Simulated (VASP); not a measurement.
# TlBMo3 (Pm-3m) in VASP: vibrations by perturbation theory with PBEsol

Aim: the vibrations by perturbation theory of TlBMo3 with PBEsol.

Program: VASP 6.6.1. These are calculated values, not measurements. Logs are shortened: lines on timing, memory, paths and dates and some standing lists are left out, and cuts for length are marked.

**1. The cell of the first run**

The structure is cubic, space group Pm-3m (No. 221). The conventional cell has a = 4.234 Å, b = 4.234 Å, c = 4.234 Å, α = 90.00°, β = 90.00°, γ = 90.00°. Within 3.9 Å of Tl (site symmetry m-3m) lie 12 Mo at 2.99 Å and 8 B at 3.67 Å. Within 2.8 Å of Mo (site symmetry 4/mmm) lie 2 B at 2.12 Å. Within 2.8 Å of B (site symmetry m-3m) lie 6 Mo at 2.12 Å.

**2. Vibrations by perturbation theory, PBEsol**

File INCAR:

```
SYSTEM = TlBMo3
  PREC = Accurate
  ENCUT = 520
  EDIFF = 1E-8
  ISMEAR = 1
  SIGMA = 0.2
  LREAL = .FALSE.
  LASPH = .TRUE.
  NELM = 60
  ALGO = Normal
  ISIF = 2
  LWAVE = .FALSE.
  LCHARG = .FALSE.
  GGA = PS
  IBRION = 8
  NSW = 1
```

File KPOINTS:

```
Automatic mesh
0
G
  4 4 4
  0 0 0
```

File POSCAR:

```
TlBMo3
1.0
    4.2338144291      0.0000000000      0.0000000000
    0.0000000000      4.2338144291      0.0000000000
    0.0000000000      0.0000000000      4.2338144291
Tl Mo B
1 3 1
Direct
    0.0000000000      0.0000000000      0.0000000000
    0.5000000000      0.5000000000      0.0000000000
    0.5000000000      0.0000000000      0.5000000000
    0.0000000000      0.5000000000      0.5000000000
    0.5000000000      0.5000000000      0.5000000000
```

Potentials or basis: VASP PAW PBE potentials, release 64 (Tl_d, Mo_sv, B).

Command:

```bash
$ cat potpaw_PBE.64/Tl_d/POTCAR potpaw_PBE.64/Mo_sv/POTCAR potpaw_PBE.64/B/POTCAR > POTCAR
$ mpirun -np 1 vasp_std > vasp.out
```

OUTCAR:

```text
SYSTEM = TlBMo3
   PREC = Accurate
   ENCUT = 520
   EDIFF = 1E-8
   ISMEAR = 1
   LREAL = .FALSE.
   LASPH = .TRUE.
   NELM = 60
   ISIF = 2
   GGA = PS
   IBRION = 8
   NSW = 1

 ion  position               nearest neighbor table
   1  0.000  0.000  0.000-   2 2.99   3 2.99   4 2.99   3 2.99   4 2.99   2 2.99   4 2.99   4 2.99
                             2 2.99   3 2.99   3 2.99   2 2.99
   2  0.500  0.500  0.000-   5 2.12   5 2.12   4 2.99   1 2.99   3 2.99   4 2.99   3 2.99   1 2.99
                             3 2.99   3 2.99   1 2.99   4 2.99   4 2.99   1 2.99
   3  0.500  0.000  0.500-   5 2.12   5 2.12   4 2.99   1 2.99   1 2.99   2 2.99   2 2.99   4 2.99
                             2 2.99   2 2.99   1 2.99   4 2.99   1 2.99   4 2.99
   4  0.000  0.500  0.500-   5 2.12   5 2.12   3 2.99   1 2.99   1 2.99   2 2.99   1 2.99   3 2.99
                             1 2.99   2 2.99   3 2.99   2 2.99   2 2.99   3 2.99
   5  0.500  0.500  0.500-   2 2.12   3 2.12   4 2.12   2 2.12   3 2.12   4 2.12

  LATTYP: Found a simple cubic cell.
 ALAT       =     4.2338144291

  Lattice vectors:

 A1 = (   4.2338144291,   0.0000000000,   0.0000000000)
 A2 = (   0.0000000000,   4.2338144291,   0.0000000000)
 A3 = (   0.0000000000,   0.0000000000,   4.2338144291)

Analysis of symmetry for initial positions (statically):
=====================================================================
 Subroutine PRICEL returns:
 Original cell was already a primitive cell.

 Routine SETGRP: Setting up the symmetry group for a
 simple cubic supercell.

 Subroutine GETGRP returns: Found 48 space group operations
 (whereof 48 operations were pure point group operations)
 out of a pool of 48 trial point group operations.

The static configuration has the point symmetry O_h .

Analysis of symmetry for dynamics (positions and initial velocities):
=====================================================================
 Subroutine PRICEL returns:
 Original cell was already a primitive cell.

 Routine SETGRP: Setting up the symmetry group for a
 simple cubic supercell.

 Subroutine GETGRP returns: Found 48 space group operations
 (whereof 48 operations were pure point group operations)
 out of a pool of 48 trial point group operations.

The dynamic configuration has the point symmetry O_h .

 Subroutine INISYM returns: Found 48 space group operations
 (whereof 48 operations are pure point group operations),
 and found     1 'primitive' translations

----------------------------------------------------------------------------------------

                                     Primitive cell

  volume of cell :      75.8919

  direct lattice vectors                    reciprocal lattice vectors
     4.233814429  0.000000000  0.000000000     0.236193630  0.000000000  0.000000000
     0.000000000  4.233814429  0.000000000     0.000000000  0.236193630  0.000000000
     0.000000000  0.000000000  4.233814429     0.000000000  0.000000000  0.236193630

  length of vectors
     4.233814429  4.233814429  4.233814429     0.236193630  0.236193630  0.236193630

  position of ions in fractional coordinates (direct lattice)
     0.000000000  0.000000000  0.000000000
[... 500 lines left out ...]
  Direction    XX          YY          ZZ          XY          YZ          ZX
  --------------------------------------------------------------------------------------
  -------------------------------------------------------------------------------------
  Total        0.1502342      0.1502342      0.1502342     -0.0000000      0.0000000     -0.0000000
  in kB        3.1716404      3.1716404      3.1716404     -0.0000000      0.0000000     -0.0000000
  external PRESSURE =       3.1716404 kB  Pullay stress =       0.0000000 kB

 VOLUME and BASIS-vectors are now :
 -----------------------------------------------------------------------------
  energy-cutoff  :      520.00
  volume of cell :       75.89
      direct lattice vectors                 reciprocal lattice vectors
     4.233814429  0.000000000  0.000000000     0.236193630  0.000000000  0.000000000
     0.000000000  4.233814429  0.000000000     0.000000000  0.236193630  0.000000000
     0.000000000  0.000000000  4.233814429     0.000000000  0.000000000  0.236193630

 POSITION                                       TOTAL-FORCE (eV/Angst)
 -----------------------------------------------------------------------------------
      0.00000      0.00000      0.00000         0.000000      0.000000      0.000000
      2.11691      2.11691      0.00000         0.000000      0.000000      0.000000
      2.11691      0.00000      2.11691         0.000000      0.000000      0.000000
      0.00000      2.11691      2.11691         0.000000      0.000000      0.000000
      2.11691      2.11691      2.11691         0.000000      0.000000      0.000000
 -----------------------------------------------------------------------------------
    total drift:                                0.000000     -0.000000     -0.000000

  FREE ENERGIE OF THE ION-ELECTRON SYSTEM (eV)
  ---------------------------------------------------
  free  energy   TOTEN  =       -42.9915045456 eV

  energy  without entropy=      -43.0013708354  energy(sigma->0) =      -42.99479331

[... ionic steps 2 to 15 ...]

--------------------------------------- Ionic step       16  -------------------------------------------

 Free energy of the ion-electron system (eV)
  ---------------------------------------------------
  ---------------------------------------------------
  free energy    TOTEN  =        -0.04852852 eV

  energy without entropy =       -0.04852851

------------------------ aborting loop because EDIFF is reached ----------------------------------------

 INTERNAL STRAIN TENSOR  FOR ION    5  DIRECTION 1   (eV/Angst):
 -----------------------------------------------------------------------------
     0.02201  0.00000 -0.00000
     0.00000 -0.00731 -0.00000
    -0.00000 -0.00000 -0.00731

 INTERNAL STRAIN TENSOR FOR ION    5 for displacements in x,y,z  (eV/Angst):
          X           Y           Z          XY          YZ          ZX
  --------------------------------------------------------------------------------
  x     0.00000     0.00000     0.00000     0.00000     0.00000     0.00000
  y     0.00000     0.00000     0.00000     0.00000     0.00000     0.00000
  z     0.00000     0.00000     0.00000     0.00000     0.00000     0.00000

 SECOND DERIVATIVES (NOT SYMMETRIZED)
 ------------------------------------
               1X          1Y          1Z          2X          2Y          2Z          3X          3Y          3Z          4X          4Y          4Z          5X          5Y          5Z
  1X    -7.894450    0.000000   -0.000000    3.394069    0.000000    0.000000    3.394069    0.000000   -0.000000    0.206618    0.000000   -0.000000    0.899694   -0.000000    0.000000
  1Y     0.000000   -7.894450    0.000000   -0.000000    3.394069   -0.000000    0.000000    0.206618    0.000000    0.000000    3.394069    0.000000   -0.000000    0.899694   -0.000000
  1Z     0.000000    0.000000   -7.894450    0.000000    0.000000    0.206618   -0.000000   -0.000000    3.394069   -0.000000   -0.000000    3.394069    0.000000    0.000000    0.899694
  2X     3.399338    0.000000    0.000000   -4.994060    0.000000    0.000000    1.968242    0.000000    0.000000    0.780029    0.000000    0.000000   -1.153548    0.000000    0.000000
  2Y     0.000000    3.399338    0.000000    0.000000   -4.994060    0.000000    0.000000    0.780029    0.000000    0.000000    1.968242    0.000000    0.000000   -1.153548    0.000000
  2Z     0.000000    0.000000    0.211936    0.000000    0.000000  -21.322346   -0.000000   -0.000000    0.780325   -0.000000   -0.000000    0.780325    0.000000   -0.000000   19.549761
  3X     3.399338    0.000000    0.000000    1.968242    0.000000    0.000000   -4.994060    0.000000    0.000000    0.780029    0.000000    0.000000   -1.153548    0.000000    0.000000
  3Y     0.000000    0.211936    0.000000    0.000000    0.780325   -0.000000    0.000000  -21.322346    0.000000   -0.000000    0.780325   -0.000000   -0.000000   19.549761    0.000000
  3Z     0.000000    0.000000    3.399338    0.000000    0.000000    0.780029    0.000000    0.000000   -4.994060    0.000000    0.000000    1.968242    0.000000    0.000000   -1.153548
  4X     0.211936    0.000000    0.000000    0.780325    0.000000    0.000000    0.780325   -0.000000   -0.000000  -21.322346   -0.000000    0.000000   19.549761   -0.000000   -0.000000
  4Y     0.000000    3.399338    0.000000    0.000000    1.968242    0.000000    0.000000    0.780029    0.000000    0.000000   -4.994060    0.000000    0.000000   -1.153548    0.000000
  4Z     0.000000    0.000000    3.399338    0.000000    0.000000    0.780029    0.000000    0.000000    1.968242    0.000000    0.000000   -4.994060    0.000000    0.000000   -1.153548
  5X     0.901866    0.000000    0.000000   -1.159878   -0.000000   -0.000000   -1.159878    0.000000    0.000000   19.542839    0.000000   -0.000000  -18.124950   -0.000000   -0.000000
  5Y     0.000000    0.901866   -0.000000   -0.000000   -1.159878   -0.000000    0.000000   19.542839   -0.000000   -0.000000   -1.159878    0.000000   -0.000000  -18.124950   -0.000000
  5Z     0.000000    0.000000    0.901866    0.000000    0.000000   19.542839   -0.000000    0.000000   -1.159878    0.000000   -0.000000   -1.159878   -0.000000   -0.000000  -18.124950

 Eigenvectors and eigenvalues of the dynamical matrix
 ----------------------------------------------------

   1 f  =   21.538514 THz   135.330472 2PiTHz  718.447482 cm-1    89.076095 meV
             X         Y         Z           dx          dy          dz
      0.000000  0.000000  0.000000    -0.000076   -0.009925   -0.000000
      2.116907  2.116907  0.000000     0.000151    0.019695   -0.000000
      2.116907  0.000000  2.116907     0.000151   -0.340507    0.000000
      0.000000  2.116907  2.116907    -0.002606    0.019695    0.000000
      2.116907  2.116907  2.116907     0.007193    0.939746    0.000000
[... 105 lines left out ...]
  15 f/i=    0.012033 THz     0.075603 2PiTHz    0.401365 cm-1     0.049763 meV
             X         Y         Z           dx          dy          dz
      0.000000  0.000000  0.000000     0.059796    0.010383    0.629627
      2.116907  2.116907  0.000000     0.040521    0.007036    0.454655
      2.116907  0.000000  2.116907     0.040521    0.007498    0.426667
      0.000000  2.116907  2.116907     0.043179    0.007036    0.426667
      2.116907  2.116907  2.116907     0.014579    0.002531    0.153505

--------------------------------------------------------------------------------------------------------

 ELASTIC MODULI CONTR FROM IONIC RELAXATION (kBar)
 Direction    XX          YY          ZZ          XY          YZ          ZX
 --------------------------------------------------------------------------------
 XX           0.0000      0.0000      0.0000      0.0000      0.0000      0.0000
 YY           0.0000      0.0000      0.0000      0.0000      0.0000      0.0000
 ZZ           0.0000      0.0000      0.0000      0.0000      0.0000      0.0000
 XY           0.0000      0.0000      0.0000      0.0000      0.0000      0.0000
 YZ           0.0000      0.0000      0.0000      0.0000      0.0000      0.0000
 ZX           0.0000      0.0000      0.0000      0.0000      0.0000      0.0000
 --------------------------------------------------------------------------------
```

Wall time 6.7 min (1 thread of Intel Xeon Platinum 8375C at 2.90GHz (Ice Lake), shared host); peak memory 0.31 GiB.

What came out:

```yaml
Highest_phonon_frequency_at_Γ: 718 cm⁻¹
```

Phonon frequencies in cm⁻¹ (negative: imaginary):
```csv
q point,frequencies
"(0.000, 0.000, 0.000)",0 0 0 16 16 16 138 138 138 140 140 140 718 718 718
```

Caveat: the k points lie up to 0.37 Å⁻¹ apart; the PAW data sets were made with another functional, which shifts forces and pressure a little; spin-orbit coupling is left out, which moves the levels of the heavy elements.
